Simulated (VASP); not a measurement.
All values below come from modified Becke-Johnson potential (mBJ), VASP's PBE PAW potentials (set 64) (plane waves; VASP 6.6.1).

VASP input:

**POSCAR**
```
In8AsSb7
1
    0.0000000000     6.5780661482     6.5780661482
    6.5780661482     0.0000000000     6.5780661482
    6.5780661482     6.5780661482     0.0000000000
In Sb As
8 7 1
Direct
  0.9997018101   0.0008945697   0.9997018101
  0.9866240605   0.0044586465   0.5044586465
  0.9997018101   0.4997018101   0.9997018101
  0.9997018101   0.4997018101   0.5008945697
  0.5044586465   0.0044586465   0.9866240605
  0.5044586465   0.0044586465   0.5044586465
  0.5008945697   0.4997018101   0.9997018101
  0.5044586465   0.4866240605   0.5044586465
  0.1253655222   0.1246344778   0.1253655222
  0.1253655222   0.1246344778   0.6246344778
  0.1250000000   0.6250000000   0.1250000000
  0.1253655222   0.6253655222   0.6246344778
  0.6246344778   0.1246344778   0.1253655222
  0.6246344778   0.6253655222   0.1253655222
  0.6246344778   0.6253655222   0.6246344778
  0.6250000000   0.1250000000   0.6250000000
```

File KPOINTS:
```
Automatic mesh
0
G
2 2 2
0 0 0
```

INCAR:
```
# general
SYSTEM   =  In8AsSb7
PREC     =  Accurate
ENCUT    =  400   # plane-wave cut-off (eV)
LREAL    =  Auto   # projection in real space or not
LASPH    =  .True.

# electronic loop
EDIFF    =  1E-6   # SCF stop (eV)
NELM     =  200
ALGO     =  Normal
LMAXMIX  =  4
LMIXTAU  =  .True.

# smearing
ISMEAR   =  0   # Gaussian
SIGMA    =  0.05

# functional
METAGGA  =  MBJ

# ions
ISIF     =  0

# output
LWAVE    =  .False.
LCHARG   =  .False.
```

POTCAR, in this order: In_d Sb As (PBE.64 set). Program: vasp_std. Read from the step before: WAVECAR.

Output

File OSZICAR:
```
       N       E                     dE             d eps       ncg     rms          rms(c)
DAV:   1     0.452181567175E+04    0.45218E+04   -0.53920E+00   662   0.116E+01    0.397E+00
DAV:   2     0.452137037643E+04   -0.44530E+00   -0.81096E+00   516   0.141E+01    0.520E+00
DAV:   3     0.452168496631E+04    0.31459E+00   -0.30155E-01   560   0.199E+00    0.515E+00
DAV:   4     0.452183440703E+04    0.14944E+00   -0.63231E-02   588   0.615E-01    0.496E+00
DAV:   5     0.452199044273E+04    0.15604E+00   -0.14740E-01   542   0.888E-01    0.452E+00
DAV:   6     0.452423689033E+04    0.22464E+01   -0.76842E-01   522   0.338E+00    0.360E+00
DAV:   7     0.452518243076E+04    0.94554E+00   -0.68195E-01   516   0.175E+00    0.393E+00
DAV:   8     0.452513088490E+04   -0.51546E-01   -0.24585E-02   572   0.639E-01    0.358E+00
DAV:   9     0.452505937360E+04   -0.71511E-01   -0.28430E-03   758   0.145E-01    0.402E+00
DAV:  10     0.452485468838E+04   -0.20469E+00   -0.50924E-03   548   0.505E-01    0.167E+00
DAV:  11     0.452532099821E+04    0.46631E+00   -0.13892E-02   624   0.390E-01    0.160E+00
DAV:  12     0.452539147485E+04    0.70477E-01   -0.70987E-03   540   0.293E-01    0.144E+00
DAV:  13     0.452547100300E+04    0.79528E-01   -0.18596E-03   564   0.232E-01    0.181E+00
DAV:  14     0.452553413508E+04    0.63132E-01   -0.14109E-03   548   0.133E-01    0.106E+00
DAV:  15     0.452554574742E+04    0.11612E-01   -0.67556E-04   628   0.916E-02    0.238E-01
DAV:  16     0.452553465423E+04   -0.11093E-01   -0.72845E-04   558   0.780E-02    0.528E-02
DAV:  17     0.452550820319E+04   -0.26451E-01   -0.93638E-05   548   0.334E-02    0.125E-01
DAV:  18     0.452550722430E+04   -0.97889E-03   -0.10142E-04   550   0.405E-02    0.831E-02
DAV:  19     0.452550524986E+04   -0.19744E-02   -0.52800E-05   540   0.198E-02    0.390E-02
DAV:  20     0.452550021743E+04   -0.50324E-02   -0.75699E-06   478   0.968E-03    0.988E-03
DAV:  21     0.452549797097E+04   -0.22465E-02   -0.25551E-06   420   0.607E-03    0.140E-02
DAV:  22     0.452549951550E+04    0.15445E-02   -0.22253E-06   396   0.679E-03    0.100E-02
DAV:  23     0.452549785658E+04   -0.16589E-02   -0.10842E-06   340   0.561E-03    0.796E-03
DAV:  24     0.452549741225E+04   -0.44433E-03   -0.28087E-07   294   0.291E-03    0.487E-03
DAV:  25     0.452549678334E+04   -0.62891E-03   -0.62135E-08   294   0.189E-03    0.604E-03
DAV:  26     0.452549616599E+04   -0.61735E-03   -0.68770E-08   294   0.111E-03    0.574E-03
DAV:  27     0.452549615881E+04   -0.71767E-05   -0.21525E-08   294   0.897E-04    0.579E-03
DAV:  28     0.452549540687E+04   -0.75195E-03   -0.56693E-08   294   0.954E-04    0.635E-03
DAV:  29     0.452549466038E+04   -0.74649E-03   -0.76220E-08   282   0.873E-04    0.638E-03
DAV:  30     0.452549446366E+04   -0.19672E-03   -0.27446E-08   276   0.116E-03    0.479E-03
DAV:  31     0.452549436742E+04   -0.96236E-04   -0.19227E-08   276   0.954E-04    0.219E-03
DAV:  32     0.452549422518E+04   -0.14225E-03   -0.11661E-08   276   0.457E-04    0.158E-03
DAV:  33     0.452549412492E+04   -0.10025E-03   -0.41995E-09   276   0.571E-04    0.141E-03
DAV:  34     0.452549410932E+04   -0.15599E-04   -0.18489E-09   276   0.289E-04    0.139E-03
DAV:  35     0.452549410489E+04   -0.44295E-05   -0.10139E-09   276   0.172E-04    0.140E-03
DAV:  36     0.452549401594E+04   -0.88955E-04   -0.92777E-10   276   0.240E-04    0.122E-03
DAV:  37     0.452549401238E+04   -0.35623E-05   -0.49343E-10   276   0.113E-04    0.123E-03
DAV:  38     0.452549401839E+04    0.60162E-05   -0.38186E-10   276   0.137E-04    0.124E-03
DAV:  39     0.452549403840E+04    0.20003E-04   -0.12469E-09   276   0.226E-04    0.133E-03
DAV:  40     0.452549383402E+04   -0.20438E-03   -0.47229E-09   276   0.116E-03    0.106E-03
DAV:  41     0.452549378635E+04   -0.47671E-04   -0.18508E-09   276   0.303E-04    0.101E-03
DAV:  42     0.452549376238E+04   -0.23973E-04   -0.61660E-10   276   0.141E-04    0.985E-04
DAV:  43     0.452549374826E+04   -0.14116E-04   -0.20511E-10   276   0.800E-05    0.984E-04
DAV:  44     0.452549370839E+04   -0.39871E-04   -0.36092E-10   276   0.257E-04    0.996E-04
DAV:  45     0.452549356698E+04   -0.14141E-03   -0.13008E-09   276   0.703E-04    0.956E-04
DAV:  46     0.452549349169E+04   -0.75285E-04   -0.16530E-09   276   0.642E-04    0.988E-04
DAV:  47     0.452549335011E+04   -0.14159E-03   -0.15860E-09   276   0.579E-04    0.903E-04
DAV:  48     0.452549325430E+04   -0.95801E-04   -0.16115E-09   276   0.418E-04    0.101E-03
DAV:  49     0.452549311687E+04   -0.13743E-03   -0.11505E-09   276   0.457E-04    0.108E-03
DAV:  50     0.452549295106E+04   -0.16582E-03   -0.18477E-09   276   0.499E-04    0.115E-03
DAV:  51     0.452549296610E+04    0.15039E-04   -0.18558E-09   276   0.417E-04    0.966E-04
DAV:  52     0.452549293432E+04   -0.31773E-04   -0.60682E-10   276   0.257E-04    0.954E-04
DAV:  53     0.452549293913E+04    0.48032E-05   -0.33514E-10   276   0.132E-04    0.948E-04
DAV:  54     0.452549289126E+04   -0.47867E-04   -0.17437E-10   276   0.125E-04    0.961E-04
DAV:  55     0.452549288919E+04   -0.20718E-05   -0.77478E-11   276   0.146E-04    0.915E-04
DAV:  56     0.452549283533E+04   -0.53856E-04   -0.15832E-10   276   0.153E-04    0.894E-04
DAV:  57     0.452549278508E+04   -0.50247E-04   -0.29789E-10   276   0.164E-04    0.917E-04
DAV:  58     0.452549278552E+04    0.43126E-06   -0.10923E-10   276   0.717E-05
   1 F= 0.45254928E+04 E0= 0.45254984E+04  d E =-.111859E-01
```

OUTCAR:
```
------------------------ aborting loop because EDIFF is reached ----------------------------------------
  volume of cell :      569.28
      direct lattice vectors                 reciprocal lattice vectors
     0.000000000  6.578066148  6.578066148    -0.076010181  0.076010181  0.076010181
     6.578066148  0.000000000  6.578066148     0.076010181 -0.076010181  0.076010181
     6.578066148  6.578066148  0.000000000     0.076010181  0.076010181 -0.076010181
 POSITION                                       TOTAL-FORCE (eV/Angst)
 -----------------------------------------------------------------------------------
      6.58199     13.15221      6.58199         0.051738     -0.051738      0.051738
      3.34769      9.80844      6.51941        -0.150921      0.150921      0.150921
      9.86318     13.15221      9.86318        -0.051738     -0.051738     -0.051738
      6.58199      9.87102      9.86318         0.051738      0.051738     -0.051738
      6.51941      9.80844      3.34769         0.150921      0.150921     -0.150921
      3.34769      6.63672      3.34769        -0.150921     -0.150921     -0.150921
      9.86318      9.87102      6.58199        -0.051738      0.051738      0.051738
      6.51941      6.63672      6.51941         0.150921     -0.150921      0.150921
      1.64452      1.64933      1.64452        -0.000000      0.042752      0.000000
      4.92874      4.93355      1.64452        -0.042752     -0.000000      0.000000
      4.93355      1.64452      4.93355        -0.000000     -0.000000      0.000000
      8.22258      4.93355      4.93836        -0.000000     -0.000000      0.042752
      1.64452      4.93355      4.92874        -0.000000     -0.000000     -0.042752
      4.93836      4.93355      8.22258         0.042752     -0.000000      0.000000
      8.22258      8.21777      8.22258        -0.000000     -0.042752      0.000000
      4.93355      8.22258      4.93355        -0.000000     -0.000000      0.000000
 -----------------------------------------------------------------------------------
    total drift:                                0.001641      0.001641      0.001641
  FREE ENERGIE OF THE ION-ELECTRON SYSTEM (eV)
  ---------------------------------------------------
  free  energy   TOTEN  =      4525.4927855159 eV

  energy  without entropy=     4525.5039714021  energy(sigma->0) =     4525.49837846

     CMBJ =    1.0000

     CMBJA=   -0.0120

     CMBJB=    1.0230

     CMBJE=    0.5000

    CMBJ =    1.2137
```
(Selected blocks of OUTCAR.)

File OUTCAR:
```
 val. band max:        4.3626683141   @ k =   0.0000   0.0000   0.0000

 cond. band min:       5.2529350841   @ k =   0.0000   0.0000   0.0000


 Fermi energy:         4.3843429315

 k-point     1 :       0.0000    0.0000    0.0000
  band No.  band energies     occupation
      1     -10.6936      2.00000
      2     -10.6716      2.00000
      3     -10.6716      2.00000
      4     -10.6526      2.00000
      5     -10.6526      2.00000
      6     -10.6523      2.00000
      7     -10.6215      2.00000
      8     -10.6213      2.00000
      9     -10.6213      2.00000
     10     -10.6148      2.00000
     11     -10.6148      2.00000
     12     -10.6146      2.00000
     13     -10.6110      2.00000
     14     -10.5779      2.00000
     15     -10.5779      2.00000
     16     -10.5737      2.00000
     17     -10.5737      2.00000
     18     -10.5734      2.00000
     19     -10.5559      2.00000
     20     -10.5559      2.00000
     21     -10.5558      2.00000
     22     -10.5507      2.00000
     23     -10.5506      2.00000
     24     -10.5506      2.00000
     25     -10.5495      2.00000
     26     -10.5495      2.00000
     27     -10.5494      2.00000
     28     -10.5489      2.00000
     29     -10.5489      2.00000
     30     -10.5399      2.00000
     31     -10.5398      2.00000
     32     -10.5398      2.00000
     33     -10.4856      2.00000
     34     -10.4856      2.00000
     35     -10.4856      2.00000
     36     -10.4800      2.00000
     37     -10.4799      2.00000
     38     -10.4759      2.00000
     39     -10.4759      2.00000
     40     -10.4759      2.00000
     41      -6.0873      2.00000
     42      -5.3163      2.00000
     43      -4.5401      2.00000
     44      -4.5401      2.00000
     45      -4.5401      2.00000
     46      -4.2040      2.00000
     47      -4.0116      2.00000
     48      -4.0116      2.00000
     49      -0.9570      2.00000
     50      -0.9570      2.00000
     51      -0.9570      2.00000
...
```

mBJ is a potential without an energy functional, so only the levels count. Unless said otherwise, spin-orbit coupling is left out, though it shifts the bands of the heavy elements here.

The cell is a small ordered model of the InAs–InSb alloy, and its shape comes from a PBE relaxation. On this mesh it has no gap: the highest levels below the Fermi energy at Γ are only partly filled. The distance between the printed "val. band max" and "cond. band min" is therefore not a band gap.
